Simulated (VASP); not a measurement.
# A VASP study of InAs (rev-vdW-DF2): structure first, properties next

Aim: relax InAs, then compute properties on the relaxed cell. The steps: relaxing cell and atoms (rev-vdW-DF2), second relaxation, single point with fields (rev-vdW-DF2), bands along the symmetry lines (rev-vdW-DF2), total and projected DOS (rev-vdW-DF2), vibrations at Γ (rev-vdW-DF2), optical spectrum (rev-vdW-DF2), core levels (rev-vdW-DF2), band structure (rev-vdW-DF2 + SOC), bands along the symmetry lines (HSE06) and bands along the symmetry lines (TB-mBJ). The start is a cell from a database of measured crystal structures.

Method: rev-vdW-DF2; plane waves and PAW (In_d, As), in the first sound run; inputs show where later runs differ, in VASP 6.6.1.

### 1. Set-up

Before any relaxation, the start is as follows. It takes space group F-43m (No. 216, cubic). Conventional cell: a = 6.058 Å, b = 6.058 Å, c = 6.058 Å, α = 90.00°, β = 90.00°, γ = 90.00°. Nearest to In lie 4 As at 2.62 Å. Nearest to As lie 4 In at 2.62 Å. Farther neighbours are not listed.

As a file:

```xyz
2
Lattice="0.0000 3.0290 3.0290 3.0290 0.0000 3.0290 3.0290 3.0290 0.0000" Properties=species:S:1:pos:R:3 pbc="T T T"
In    0.0000    0.0000    0.0000
As    1.5145    1.5145    1.5145
```

### 2. Relaxing cell and atoms (rev-vdW-DF2)

Properties are meant for the cell that this level of theory prefers, so cell and atoms are relaxed first (ISIF = 3) until forces and stress are small; EDIFFG sets the threshold. rev-vdW-DF2 revises the exchange of vdW-DF2 for solids. LUSE_VDW switches on a nonlocal correlation term for dispersion.

Contents of INCAR:

```
SYSTEM = InAs
PREC = Accurate
ENCUT = 400
EDIFF = 1E-06
NELM = 100
ISMEAR = 0
SIGMA = 0.05
LREAL = .FALSE.
ALGO = Normal
GGA = MK
AGGAC = 0
LUSE_VDW = .TRUE.
PARAM1 = 0.1234
PARAM2 = 0.711357
ZAB_VDW = -1.8867
LASPH = .TRUE.
NBANDS = 15
LORBIT = 11
LWAVE = .FALSE.
LCHARG = .FALSE.
KPAR = 2
IBRION = 2
NSW = 60
ISIF = 3
EDIFFG = -0.01
```

Contents of POSCAR:

```
InAs
1.0
    0.0000000000      3.0290000000      3.0290000000
    3.0290000000      0.0000000000      3.0290000000
    3.0290000000      3.0290000000      0.0000000000
In As
1 1
Direct
    0.0000000000      0.0000000000      0.0000000000
    0.2500000000      0.2500000000      0.2500000000
```

Contents of KPOINTS:

```
Automatic mesh
0
Gamma
8 8 8
0 0 0
```

PAW data sets: In_d and As (PBE family, release 64).

On the command line:

```sh
$ mpirun -np 2 vasp_std
```

Output:

```text
[banner, memory and clock lines left out]
running    2 mpi-ranks, on    1 nodes
 distrk:  each k-point on    1 cores,    2 groups
 distr:  one band on    1 cores,    1 groups

 POSCAR found type information on POSCAR InAs
 POSCAR found :  2 types and       2 ions
|                                                                             |
|               ----> ADVICE to this user running VASP <----                  |
|                                                                             |
|     You have switched on vdW-DFT.                                           |
|     This routine was written and supplied by Jiri Klimes. We recommend      |
|     that you carefully read and cite the following publications:            |
|       J. Klimes, D.R. Bowler, A. Michelides                                 |
|          J. Phys.: Cond Matt. 22 022201 (2010)                              |
|       J. Klimes, D.R. Bowler, A. Michelides                                 |
|          Phys. Rev. B. 83, 195131 (2011)                                    |
|     and references therein.                                                 |
|                                                                             |

|                                                                             |
|               ----> ADVICE to this user running VASP <----                  |
|                                                                             |
|     You enforced a specific xc type in the INCAR file but a different       |
|     [... a line on the potential file left out ...]
|     I HOPE YOU KNOW WHAT YOU ARE DOING!                                     |
|                                                                             |

 LDA part: xc-table for (Slater+PW92), standard interpolation
 POSCAR, INCAR and KPOINTS ok, starting setup
 FFT: planning ... GRIDC
 FFT: planning ... GRID_SOFT
 FFT: planning ... GRID
 WAVECAR not read
 entering main loop
       N       E                     dE             d eps       ncg     rms          rms(c)
DAV:   1     0.109341496016E+03    0.10934E+03   -0.73181E+03   877   0.108E+03
DAV:   2     0.312424569728E+01   -0.10622E+03   -0.10224E+03   961   0.268E+02
DAV:   3    -0.363144846772E+01   -0.67557E+01   -0.67296E+01  1080   0.738E+01
DAV:   4    -0.379850033546E+01   -0.16705E+00   -0.16701E+00  1109   0.131E+01
DAV:   5    -0.380565517647E+01   -0.71548E-02   -0.71547E-02  1299   0.219E+00    0.417E+00
DAV:   6    -0.353867526423E+01    0.26698E+00   -0.41601E-01  1365   0.112E+01    0.229E+00
DAV:   7    -0.351132677563E+01    0.27348E-01   -0.11504E-01  1218   0.311E+00    0.685E-01
DAV:   8    -0.351057931566E+01    0.74746E-03   -0.12007E-02  1129   0.133E+00    0.199E-01
DAV:   9    -0.351078610872E+01   -0.20679E-03   -0.84129E-04  1047   0.285E-01    0.130E-01
DAV:  10    -0.351084104624E+01   -0.54938E-04   -0.13395E-04  1288   0.185E-01    0.691E-02
DAV:  11    -0.351085482632E+01   -0.13780E-04   -0.46434E-05   982   0.108E-01    0.452E-02
DAV:  12    -0.351085508008E+01   -0.25376E-06   -0.51997E-06  1084   0.282E-02
   1 F= -.35108551E+01 E0= -.35107798E+01  d E =-.351086E+01
 curvature:   0.00 expect dE= 0.000E+00 dE for cont linesearch  0.000E+00
 trial: gam= 0.00000 g(F)=  0.154E-46 g(S)=  0.586E-01 ort = 0.000E+00 (trialstep = 0.100E+01)
 search vector abs. value=  0.586E-01
 bond charge predicted
       N       E                     dE             d eps       ncg     rms          rms(c)
DAV:   1    -0.417892069059E+01   -0.66807E+00   -0.16871E+01  1094   0.843E+01    0.472E+00
DAV:   2    -0.363292813605E+01    0.54599E+00   -0.10524E+00  1073   0.211E+01    0.189E+00
DAV:   3    -0.353000393744E+01    0.10292E+00   -0.32784E-01  1115   0.111E+01    0.763E-01
DAV:   4    -0.352928852042E+01    0.71542E-03   -0.14676E-02   982   0.116E+00    0.498E-01
DAV:   5    -0.352761926292E+01    0.16693E-02   -0.10158E-03  1131   0.317E-01    0.263E-01
DAV:   6    -0.352730901708E+01    0.31025E-03   -0.47149E-04  1209   0.233E-01    0.315E-02
DAV:   7    -0.352730511040E+01    0.39067E-05   -0.45648E-05  1150   0.112E-01    0.154E-02
DAV:   8    -0.352730462803E+01    0.48237E-06   -0.86005E-06  1108   0.495E-02
   2 F= -.35273046E+01 E0= -.35272293E+01  d E =-.164495E-01
 trial-energy change:   -0.016450  1 .order   -0.017730   -0.058613    0.023153
 step:   0.6970(harm=  0.7168)  dis= 0.00000  next Energy=    -3.530848 (dE=-0.200E-01)
 bond charge predicted
       N       E                     dE             d eps       ncg     rms          rms(c)
DAV:   1    -0.359253222890E+01   -0.65227E-01   -0.14366E+00  1094   0.222E+01    0.158E+00
DAV:   2    -0.353944291877E+01    0.53089E-01   -0.10783E-01  1073   0.760E+00    0.551E-01
DAV:   3    -0.353097098801E+01    0.84719E-02   -0.24013E-02  1115   0.313E+00    0.303E-01
DAV:   4    -0.353088939523E+01    0.81593E-04   -0.10315E-03   947   0.282E-01    0.206E-01
DAV:   5    -0.353076193226E+01    0.12746E-03   -0.10902E-04  1091   0.102E-01    0.782E-02
DAV:   6    -0.353075874724E+01    0.31850E-05   -0.41174E-05  1354   0.714E-02    0.157E-02
DAV:   7    -0.353075616816E+01    0.25791E-05   -0.49661E-06  1118   0.332E-02    0.239E-03
DAV:   8    -0.353075618452E+01   -0.16366E-07   -0.45966E-07   484   0.150E-02
   3 F= -.35307562E+01 E0= -.35306809E+01  d E =-.199011E-01
 curvature:  -0.36 expect dE=-0.561E-06 dE for cont linesearch -0.561E-06
 trial: gam=-0.00515 g(F)=  0.890E-47 g(S)=  0.157E-05 ort = 0.304E-03 (trialstep = 0.939E+00)
 search vector abs. value=  0.142E-09
 reached required accuracy - stopping structural energy minimisation
```

Elapsed: 70 s, on 2 MPI ranks of Intel Xeon 6975P-C (Granite Rapids), shared host; peak memory 0.64 GiB; 2.3 min of CPU time.

The logs omit lines about the potential files and the build; timing stands in the text.

Parts of OUTCAR (step 2):

```text
ion  position               nearest neighbor table
   1  0.000  0.000  0.000-   2 2.62   2 2.62   2 2.62   2 2.62
   2  0.250  0.250  0.250-   1 2.62   1 2.62   1 2.62   1 2.62

  LATTYP: Found a face centered cubic cell.
 ALAT       =     6.0580000000

 Subroutine GETGRP returns: Found 24 space group operations
 (whereof 24 operations were pure point group operations)

The static configuration has the point symmetry T_d .

 Found     29 irreducible k-points:

   k-points           NKPTS =     29   k-points in BZ     NKDIM =     29   number of bands    NBANDS=     15

   dimension x,y,z NGX =    28 NGY =   28 NGZ =   28
   dimension x,y,z NGXF=    56 NGYF=   56 NGZF=   56

   ENCUT  =  400.0 eV  29.40 Ry    5.42 a.u.   6.99  6.99  6.99*2*pi/ulx,y,z

   NELECT =      18.0000    total number of electrons

 k-points in reciprocal lattice and weights: Automatic mesh
   0.00000000  0.00000000  0.00000000       0.002
   0.12500000  0.00000000  0.00000000       0.016
   0.25000000  0.00000000  0.00000000       0.016
   0.37500000  0.00000000  0.00000000       0.016
   0.50000000  0.00000000  0.00000000       0.008
   0.12500000  0.12500000  0.00000000       0.012
   0.25000000  0.12500000  0.00000000       0.047
   0.37500000  0.12500000  0.00000000       0.047
   0.50000000  0.12500000  0.00000000       0.047
[...]
-0.37500000  0.50000000  0.12500000       0.023
  -0.25000000  0.50000000  0.25000000       0.012

 average (electrostatic) potential at core
       1 -97.0163       2 -50.1636

 E-fermi :   3.9393

 k-point     1 :       0.0000    0.0000    0.0000
  band No.  band energies     occupation
    ...
      6      -7.6621      2.00000
      7       3.3324      2.00000
      8       3.9241      1.33334
      9       3.9241      1.33334
     10       3.9241      1.33332
     11       7.7567      0.00000
     12       7.7567      0.00000
     13       7.7567      0.00000
     14      11.1207      0.00000
     15      13.4922      0.00000

 k-point     2 :       0.1250    0.0000    0.0000
  band No.  band energies     occupation
    ...
      5     -10.2800      2.00000
      6      -7.5153      2.00000
      7       1.9362      2.00000
      8       3.7463      2.00000
      9       3.7463      2.00000
     10       4.7920      0.00000
     11       7.8608      0.00000
     12       8.0192      0.00000
     13       8.0192      0.00000
     14      11.9457      0.00000
    ...

 k-point     3 :       0.2500    0.0000    0.0000
  band No.  band energies     occupation
    ...
      5     -10.2788      2.00000
      6      -7.1141      2.00000
      7       0.2601      2.00000
      8       3.3936      2.00000
      9       3.3936      2.00000
     10       4.9471      0.00000
     11       8.4358      0.00000
     12       8.4358      0.00000
     13       8.8491      0.00000
     14      12.0918      0.00000
    ...

Total vdW correction in eV:      3.2664499

  Total        0.0046619      0.0046619      0.0046619      0.0000000      0.0000000     -0.0000000
  in kB        0.1284641      0.1284641      0.1284641      0.0000000      0.0000000     -0.0000000
  external PRESSURE =       0.1284641 kB  Pullay stress =       0.0000000 kB

  energy-cutoff  :      400.00
  volume of cell :       58.14
      direct lattice vectors                 reciprocal lattice vectors
     0.000000000  3.074831615  3.074831615    -0.162610530  0.162610530  0.162610530
     3.074831615 -0.000000000  3.074831615     0.162610530 -0.162610530  0.162610530
     3.074831615  3.074831615  0.000000000     0.162610530  0.162610530 -0.162610530

 POSITION                                       TOTAL-FORCE (eV/Angst)
 -----------------------------------------------------------------------------------
      0.00000     -0.00000      0.00000        -0.000000     -0.000000     -0.000000
      1.53742      1.53742      1.53742         0.000000      0.000000      0.000000
 -----------------------------------------------------------------------------------
    total drift:                               -0.000000     -0.000000     -0.000000

  FREE ENERGIE OF THE ION-ELECTRON SYSTEM (eV)
  ---------------------------------------------------
  free  energy   TOTEN  =        -3.5307561845 eV

  energy  without entropy=       -3.5306055375  energy(sigma->0) =       -3.53068086

Total vdW correction in eV:      3.2664516

 reached required accuracy - stopping structural energy minimisation

 total charge
# of ion       s       p       d       tot
------------------------------------------
    1        0.852   0.688   9.883  11.423
    2        1.232   1.533   0.020   2.784
--------------------------------------------------
tot          2.083   2.221   9.902  14.207

[... 3 further parts left out ...]
```

The k-mesh is coarse for a metal. The PAW data sets were made with PBE, which is usual practice but a small mismatch for other functionals. The electron count would fill whole bands, but the bands touch or overlap. That can be a semimetal, a small gap that the functional closes or, with several bands partly filled, an ordinary metal. The run keeps the 24 symmetry operations of its start, so it cannot find a distortion of lower symmetry.

Relaxation path:

| step | energy less that of the first step (eV) | largest force (eV/Å) | pressure (GPa) | volume (Å³) |
| --- | --- | --- | --- | --- |
| 1 | 0.0000 | 0.0000 | 2.59 | 55.58 |
| 2 | -0.0165 | 0.0000 | -0.96 | 59.28 |
| 3 | -0.0199 | 0.0000 | 0.01 | 58.14 |

| conventional cell, symmetrised | before | after | change |
| --- | --- | --- | --- |
| a (Å) | 6.058 | 6.150 | +1.5 % |
| b (Å) | 6.058 | 6.150 | +1.5 % |
| c (Å) | 6.058 | 6.150 | +1.5 % |
| volume (Å³/atom) | 27.79 | 29.07 | +4.6 % |

The relaxed structure:

```xyz
2
Lattice="0.0000 3.0748 3.0748 3.0748 0.0000 3.0748 3.0748 3.0748 0.0000" Properties=species:S:1:pos:R:3 pbc="T T T"
In    0.0000    0.0000    0.0000
As    1.5374    1.5374    1.5374
```

This step gave:

| Item | Value |
| --- | --- |
| electrons | 18 |
| bands | 15 |
| irreducible k-points | 29 |
| symmetry operations | 24 |
| free energy (TOTEN) | -3.531 eV |
| energy at zero smearing | -3.531 eV |
| Fermi energy | 3.939 eV |
| pressure | 0.01285 GPa |
| metallic, judged on the points sampled | yes |
| SCF cycles over all ionic steps | 28 |

It ends with forces that vanish by symmetry and a pressure of 0.01 GPa. The volume lies +4.6 % from that of the database's start.

### 3. Second relaxation

A relaxation keeps the plane waves of the cell it began with, so it is repeated from the new cell, on a basis made for it.

INCAR is that of step 2.

Contents of POSCAR:

```
InAs
1.0
    0.0000000000      3.0748316148      3.0748316148
    3.0748316148      0.0000000000      3.0748316148
    3.0748316148      3.0748316148      0.0000000000
In As
1 1
Direct
    0.0000000000      0.0000000000      0.0000000000
    0.2500000000      0.2500000000      0.2500000000
```

KPOINTS is that of step 2.

On the command line:

```sh
$ mpirun -np 2 vasp_std
```

Output:

```text
[banner, memory and clock lines left out]
running    2 mpi-ranks, on    1 nodes
 distrk:  each k-point on    1 cores,    2 groups
 distr:  one band on    1 cores,    1 groups

 POSCAR found type information on POSCAR InAs
 POSCAR found :  2 types and       2 ions
 [... a notice as in an earlier step ...]

 [... a notice as in an earlier step ...]

 LDA part: xc-table for (Slater+PW92), standard interpolation
 POSCAR, INCAR and KPOINTS ok, starting setup
 FFT: planning ... GRIDC
 FFT: planning ... GRID_SOFT
 FFT: planning ... GRID
 WAVECAR not read
 entering main loop
       N       E                     dE             d eps       ncg     rms          rms(c)
DAV:   1     0.108409759948E+03    0.10841E+03   -0.73099E+03   870   0.107E+03
DAV:   2     0.315734023937E+01   -0.10525E+03   -0.10128E+03   926   0.265E+02
DAV:   3    -0.364614545957E+01   -0.68035E+01   -0.67773E+01  1143   0.733E+01
DAV:   4    -0.380485820007E+01   -0.15871E+00   -0.15869E+00  1077   0.130E+01
DAV:   5    -0.381008229166E+01   -0.52241E-02   -0.52240E-02  1266   0.188E+00    0.385E+00
DAV:   6    -0.355545387824E+01    0.25463E+00   -0.41096E-01  1392   0.106E+01    0.211E+00
DAV:   7    -0.353220296499E+01    0.23251E-01   -0.10530E-01  1174   0.283E+00    0.665E-01
DAV:   8    -0.353156479101E+01    0.63817E-03   -0.10712E-02  1122   0.125E+00    0.169E-01
DAV:   9    -0.353177712261E+01   -0.21233E-03   -0.79892E-04  1046   0.295E-01    0.111E-01
DAV:  10    -0.353182425026E+01   -0.47128E-04   -0.11258E-04  1321   0.153E-01    0.622E-02
DAV:  11    -0.353183636094E+01   -0.12111E-04   -0.42283E-05   990   0.973E-02    0.465E-02
DAV:  12    -0.353183708368E+01   -0.72274E-06   -0.53962E-06  1000   0.257E-02
   1 F= -.35318371E+01 E0= -.35317618E+01  d E =-.353184E+01
 curvature:   0.00 expect dE= 0.000E+00 dE for cont linesearch  0.000E+00
 trial: gam= 0.00000 g(F)=  0.124E-46 g(S)=  0.995E-05 ort = 0.000E+00 (trialstep = 0.100E+01)
 search vector abs. value=  0.995E-05
 reached required accuracy - stopping structural energy minimisation
```

Run time: 28 s. Hardware: 2 MPI ranks; peak memory 0.63 GiB.

Parts of OUTCAR (step 3):

```text
  LATTYP: Found a face centered cubic cell.
 ALAT       =     6.1496632296

The static configuration has the point symmetry T_d .

 Found     29 irreducible k-points:

   ENCUT  =  400.0 eV  29.40 Ry    5.42 a.u.   7.09  7.09  7.09*2*pi/ulx,y,z

   NELECT =      18.0000    total number of electrons

 E-fermi :   3.9390

 k-point     1 :       0.0000    0.0000    0.0000
  band No.  band energies     occupation
    ...
      6      -7.6623      2.00000
      7       3.3324      2.00000
      8       3.9238      1.33334
      9       3.9238      1.33334
     10       3.9238      1.33332
     11       7.7567      0.00000
     12       7.7567      0.00000
     13       7.7567      0.00000
     14      11.1203      0.00000
     15      13.4922      0.00000

 k-point     2 :       0.1250    0.0000    0.0000
  band No.  band energies     occupation
    ...
      5     -10.2804      2.00000
      6      -7.5154      2.00000
      7       1.9361      2.00000
      8       3.7461      2.00000
      9       3.7461      2.00000
     10       4.7919      0.00000
     11       7.8607      0.00000
     12       8.0192      0.00000
     13       8.0192      0.00000
     14      11.9454      0.00000
    ...

Total vdW correction in eV:      3.2664803

  Total        0.0117266      0.0117266      0.0117266      0.0000000      0.0000000      0.0000000
  in kB        0.3231373      0.3231373      0.3231373      0.0000000      0.0000000      0.0000000
  external PRESSURE =       0.3231373 kB  Pullay stress =       0.0000000 kB

  energy-cutoff  :      400.00
  volume of cell :       58.14
      direct lattice vectors                 reciprocal lattice vectors
     0.000000000  3.074831615  3.074831615    -0.162610530  0.162610530  0.162610530
     3.074831615  0.000000000  3.074831615     0.162610530 -0.162610530  0.162610530
     3.074831615  3.074831615  0.000000000     0.162610530  0.162610530 -0.162610530

 POSITION                                       TOTAL-FORCE (eV/Angst)
 -----------------------------------------------------------------------------------
      0.00000      0.00000      0.00000        -0.000000     -0.000000     -0.000000
      1.53742      1.53742      1.53742         0.000000      0.000000      0.000000
 -----------------------------------------------------------------------------------
    total drift:                               -0.000000     -0.000000     -0.000000

  FREE ENERGIE OF THE ION-ELECTRON SYSTEM (eV)
  ---------------------------------------------------
  free  energy   TOTEN  =        -3.5318370837 eV

  energy  without entropy=       -3.5316864366  energy(sigma->0) =       -3.53176176

Total vdW correction in eV:      3.2664470

 total charge
# of ion       s       p       d       tot
------------------------------------------
    1        0.851   0.688   9.883  11.423
    2        1.232   1.533   0.020   2.784
--------------------------------------------------
tot          2.083   2.221   9.902  14.207

[... 5 parts as in an earlier step ...]

[... 6 further parts left out ...]
```

CONTCAR:

```
InAs
   1.00000000000000
     0.0000000000000000    3.0748316147999999    3.0748316147999999
     3.0748316147999999    0.0000000000000000    3.0748316147999999
     3.0748316147999999    3.0748316147999999    0.0000000000000000
  In              As
     1     1
Direct
     0.0000000000000000    0.0000000000000000    0.0000000000000000
     0.2500000000000000    0.2500000000000000    0.2500000000000000
```

Little changed from the start: no atom moved by 0.005 Å and no cell edge by 0.1 %.

Numbers from this step:

| Quantity | Value |
| --- | --- |
| free energy (TOTEN) | -3.532 eV |
| energy at zero smearing | -3.532 eV |
| pressure | 0.03231 GPa |
| SCF cycles over all ionic steps | 12 |

It ends with forces that vanish by symmetry and a pressure of 0.03 GPa. The volume moved by under 0.01 %: the run met its threshold at the first step.

(Part 1 of 6 ends here.)

[Lines on the potential files, build, host, timing and source positions are cut from VASP's logs without a mark.]

[Logs are printed without paths, hosts, clocks, repeated set-up lines and the standing remarks that a program may print on its own settings, such as how far it seeks lower states.]

[Hosts, paths, dates, database ids (printed as entryN), source tags and the programs' standing remarks are cut or masked in the printed files.]

[A measured line is paired with the nearest computed mode of its activity, which favours agreement.]

[In band tables of VASP the shares of atoms and orbitals are scaled to a sum of 1 inside the atoms' spheres.]
